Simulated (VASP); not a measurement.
# MgSnP2 (P-4m2) in VASP: single point with PBEsol

Aim: the single point of MgSnP2 with PBEsol.

All numbers are computed with VASP 6.6.1; they aren't measurements. Logs are shortened: lines on timing, memory, paths and dates and some standing lists are left out, and cuts for length are marked.

### Step 1. The cell of the first run

Symmetry: P-4m2, No. 115, tetragonal system. Conventional cell: a = 4.091 Å, b = 4.091 Å, c = 5.993 Å, α = 90.00°, β = 90.00°, γ = 90.00°. Around Mg (site symmetry -4m2) lie 4 P at 2.53 Å. Sn (site symmetry -4m2) has 4 P at 2.54 Å as nearest neighbours. Around P (site symmetry 2mm) lie 2 Mg at 2.53 Å and 2 Sn at 2.54 Å.

The cell was built by a generator and needn't be a form met in nature.

### Step 2. Single point, PBEsol (strain hydro of +0.005, ions relaxed)

INCAR

```
SYSTEM = MgSnP2
PREC = Accurate ; ENCUT = 520
EDIFF = 1E-6 ; ISMEAR = 0
SIGMA = 0.01 ; LREAL = .FALSE.
LASPH = .TRUE. ; NELM = 60
ALGO = Normal ; ISIF = 2
LWAVE = .FALSE. ; LCHARG = .FALSE.
GGA = PS ; NBANDS = 21
```

KPOINTS

```
Automatic mesh
0
G
  8 8 6
  0 0 0
```

POSCAR

```
MgSnP2
1.0
    4.0912715406      0.0000000000      0.0000000000
    0.0000000000      4.0912715406      0.0000000000
    0.0000000000      0.0000000000      5.9929879971
Mg Sn P
1 1 2
Direct
    0.0000000000      0.0000000000      0.0000000000
    0.5000000000      0.5000000000      0.5000000000
    0.0000000000      0.5000000000      0.2485025653
    0.5000000000      0.0000000000      0.7514974347
```

Potentials or basis: VASP PAW PBE potentials, release 64 (Mg, Sn_d, P).

Command:

```console
$ cat potpaw_PBE.64/Mg/POTCAR potpaw_PBE.64/Sn_d/POTCAR potpaw_PBE.64/P/POTCAR > POTCAR
$ mpirun -np 1 vasp_std > vasp.out
```

OUTCAR:

```text
SYSTEM = MgSnP2
   PREC = Accurate
   ENCUT = 520
   EDIFF = 1E-6
   ISMEAR = 0
   LREAL = .FALSE.
   LASPH = .TRUE.
   NELM = 60
   ISIF = 2
   GGA = PS

 ion  position               nearest neighbor table
   1  0.000  0.000  0.000-   3 2.53   4 2.53   3 2.53   4 2.53
   2  0.500  0.500  0.500-   3 2.54   4 2.54   4 2.54   3 2.54
   3  0.000  0.500  0.249-   1 2.53   1 2.53   2 2.54   2 2.54
   4  0.500  0.000  0.751-   1 2.53   1 2.53   2 2.54   2 2.54

  LATTYP: Found a simple tetragonal cell.
 ALAT       =     4.0912715406
 C/A-ratio  =     1.4648228399

  Lattice vectors:

 A1 = (   4.0912715406,   0.0000000000,   0.0000000000)
 A2 = (   0.0000000000,   4.0912715406,   0.0000000000)
 A3 = (   0.0000000000,   0.0000000000,   5.9929879971)

Analysis of symmetry for initial positions (statically):
=====================================================================
 Subroutine PRICEL returns:
 Original cell was already a primitive cell.

 Routine SETGRP: Setting up the symmetry group for a
 simple tetragonal supercell.

 Subroutine GETGRP returns: Found  8 space group operations
 (whereof  8 operations were pure point group operations)
 out of a pool of 16 trial point group operations.

The static configuration has the point symmetry D_2d.

Analysis of symmetry for dynamics (positions and initial velocities):
=====================================================================
 Subroutine PRICEL returns:
 Original cell was already a primitive cell.

 Routine SETGRP: Setting up the symmetry group for a
 simple tetragonal supercell.

 Subroutine GETGRP returns: Found  8 space group operations
 (whereof  8 operations were pure point group operations)
 out of a pool of 16 trial point group operations.

The dynamic configuration has the point symmetry D_2d.

 Subroutine INISYM returns: Found  8 space group operations
 (whereof  8 operations are pure point group operations),
 and found     1 'primitive' translations

----------------------------------------------------------------------------------------

                                     Primitive cell

  volume of cell :     100.3136

[... 86 lines left out ...]
   ISPIN  =      1    spin polarized calculation?
   LNONCOLLINEAR =      F non collinear calculations
   LSORBIT =      F    spin-orbit coupling
   LASPH  =      T    aspherical Exc in radial PAW
   ENCUT  =  520.0 eV  38.22 Ry    6.18 a.u.   7.61  7.61 11.14*2*pi/ulx,y,z
   NELM   =     60;   NELMIN=  2; NELMDL= -5     # of ELM steps
   EDIFF  = 0.1E-05   stopping-criterion for ELM
   LREAL  =      F    real-space projection
   EDIFFG = 0.1E-04   stopping-criterion for IOM
   NSW    =      0    number of steps for IOM
   IBRION =     -1    ionic relax: 0-MD 1-quasi-New 2-CG
   NFREE  =      0    steps in history (QN), initial steepest desc. (CG)
   ISIF   =      2    stress and relaxation
   ISYM   =      2    0-nonsym 1-usesym 2-fastsym
   POTIM  = 0.5000    time-step for ionic-motion
   TEBEG  =    0.0;   TEEND  =   0.0 temperature during run
   PSTRESS=    0.0 pullay stress
   NELECT =      26.0000    total number of electrons
   NUPDOWN=      -1.0000    fix difference up-down
   EMIN   =  10.00;   EMAX   =-10.00  energy-range for DOS
   EFERMI =   0.00;   METHOD = LEGACY
   ISMEAR =     0;   SIGMA  =   0.01  broadening in eV -4-tet -1-fermi 0-gaus
   EFERMI_NEDOS =   21; number of points for ismear=-14 and -15
   IALGO  =     38    algorithm
   IMIX   =      4    mixing-type and parameters
     AMIX     =   0.40;   BMIX     =  1.00
     AMIX_MAG =   1.60;   BMIX_MAG =  1.00
  volume/ion in A,a.u.               =      25.08       169.24
  Fermi-wavevector in a.u.,A,eV,Ry     =   1.043789  1.972475 14.823479  1.089495
  Thomas-Fermi vector in A             =   2.178513
   LORBIT       =      0    0 simple, 1 ext, 2 COOP (PROOUT), +10 PAW based schemes
   GGA     = PS    functional components
   LHFCALC =     F    Hartree Fock is set to
   AEXX    =    0.0000 exact exchange contribution
   IVDW    =     0    specifies the selected vdW correction
   LEPSILON=     F    determine dielectric tensor
   LRPA    =     F    only Hartree local field effects (RPA)
 non-spin polarized calculation
 Gauss-broadening in eV      SIGMA  =   0.01
  energy-cutoff  :      520.00
  volume of cell :      100.31
 maximum number of plane-waves:      2743
   NGX = 15   NGY = 15   NGZ = 23

 number of electron      25.9999994 magnetization

 Free energy of the ion-electron system (eV)
  ---------------------------------------------------
  ext. energy  EPLUGINS =         0.00000000
  ---------------------------------------------------
  free energy    TOTEN  =       -18.56347154 eV

  energy without entropy =      -18.56347154  energy(sigma->0) =      -18.56347154

 E-fermi :   3.8130     XC(G=0):  -8.9839

 val. band max:        3.7340314521   @ k =   0.0000   0.0000   0.0000
 cond. band min:       4.2520329774   @ k =   0.0000   0.0000   0.0000
 fundamental gap:      0.5180015253
 Fermi energy:         3.8130325682

 k-point     1 :       0.0000    0.0000    0.0000
  band No.  band energies     occupation
      1     -17.5100      2.00000
      2     -17.4900      2.00000
      3     -17.4900      2.00000
      4     -17.4600      2.00000
      5     -17.4186      2.00000
      6      -7.7308      2.00000
[... 565 lines left out ...]
     20      10.1573      0.00000
     21      10.6383      0.00000

 [... further k-points ...]

------------------------ aborting loop because EDIFF is reached ----------------------------------------

  FORCE on cell =-STRESS in cart. coord.  units (eV):
  Direction    XX          YY          ZZ          XY          YZ          ZX
  --------------------------------------------------------------------------------------
  -------------------------------------------------------------------------------------
  Total       -0.5789883     -0.5789883     -0.6026045      0.0000000      0.0000000      0.0000000
  in kB       -9.2474146     -9.2474146     -9.6246056      0.0000000      0.0000000      0.0000000
  external PRESSURE =      -9.3731449 kB  Pullay stress =       0.0000000 kB

 VOLUME and BASIS-vectors are now :
 -----------------------------------------------------------------------------
  energy-cutoff  :      520.00
  volume of cell :      100.31
      direct lattice vectors                 reciprocal lattice vectors
     4.091271541  0.000000000  0.000000000     0.244422789  0.000000000  0.000000000
     0.000000000  4.091271541  0.000000000     0.000000000  0.244422789  0.000000000
     0.000000000  0.000000000  5.992987997     0.000000000  0.000000000  0.166861672

 POSITION                                       TOTAL-FORCE (eV/Angst)
 -----------------------------------------------------------------------------------
      0.00000      0.00000      0.00000        -0.000000      0.000000      0.000000
      2.04564      2.04564      2.99649         0.000000     -0.000000      0.000000
      0.00000      2.04564      1.48927        -0.000000      0.000000      0.005878
      2.04564      0.00000      4.50372        -0.000000      0.000000     -0.005878
 -----------------------------------------------------------------------------------
    total drift:                                0.000000      0.000000      0.000000

  FREE ENERGIE OF THE ION-ELECTRON SYSTEM (eV)
  ---------------------------------------------------
  free  energy   TOTEN  =       -18.5634715370 eV

  energy  without entropy=      -18.5634715370  energy(sigma->0) =      -18.56347154
```

OSZICAR:

```text
N       E                     dE             d eps       ncg     rms          rms(c)
DAV:   1     0.172562870213E+03    0.17256E+03   -0.12040E+04  2553   0.129E+03
DAV:   2     0.624790717986E+00   -0.17194E+03   -0.16393E+03  2638   0.332E+02
DAV:   3    -0.186906523146E+02   -0.19315E+02   -0.19068E+02  3123   0.100E+02
DAV:   4    -0.193605503652E+02   -0.66990E+00   -0.66852E+00  3053   0.201E+01
DAV:   5    -0.193788612744E+02   -0.18311E-01   -0.18309E-01  3409   0.347E+00    0.568E+00
DAV:   6    -0.186446654484E+02    0.73420E+00   -0.12654E+00  3545   0.837E+00    0.359E+00
DAV:   7    -0.185684932477E+02    0.76172E-01   -0.43881E-01  3000   0.296E+00    0.148E+00
DAV:   8    -0.185629817249E+02    0.55115E-02   -0.28091E-02  3277   0.134E+00    0.474E-01
DAV:   9    -0.185633347914E+02   -0.35307E-03   -0.37011E-03  2970   0.425E-01    0.143E-01
DAV:  10    -0.185633741516E+02   -0.39360E-04   -0.33922E-04  3682   0.116E-01    0.687E-02
DAV:  11    -0.185634684961E+02   -0.94344E-04   -0.10707E-04  2935   0.623E-02    0.136E-02
DAV:  12    -0.185634707947E+02   -0.22986E-05   -0.73751E-06  3190   0.150E-02    0.119E-02
DAV:  13    -0.185634715370E+02   -0.74224E-06   -0.26109E-06  2664   0.736E-03
   1 F= -.18563472E+02 E0= -.18563472E+02  d E =-.230696E-31
```

It took 53 s on 1 thread of AMD EPYC 9R14 (Zen 4), shared host; peak memory 0.25 GiB.

What came out:

```
Free energy            : -18.5635 eV
Pressure               : -0.9 GPa
Largest force          : 0.006 eV/Å
Band gap on the k mesh : 0.52 eV, direct
```

Forces on the atoms (eV/Å):
```
Mg   0.000  0.000  0.000
Sn   0.000  0.000  0.000
P    0.000  0.000  0.006
P    0.000  0.000 -0.006
```

Caveat: the PAW data sets were made with another functional, which shifts forces and pressure a little; spin-orbit coupling is left out, which moves the levels of the heavy elements. A k mesh can miss the band edges.
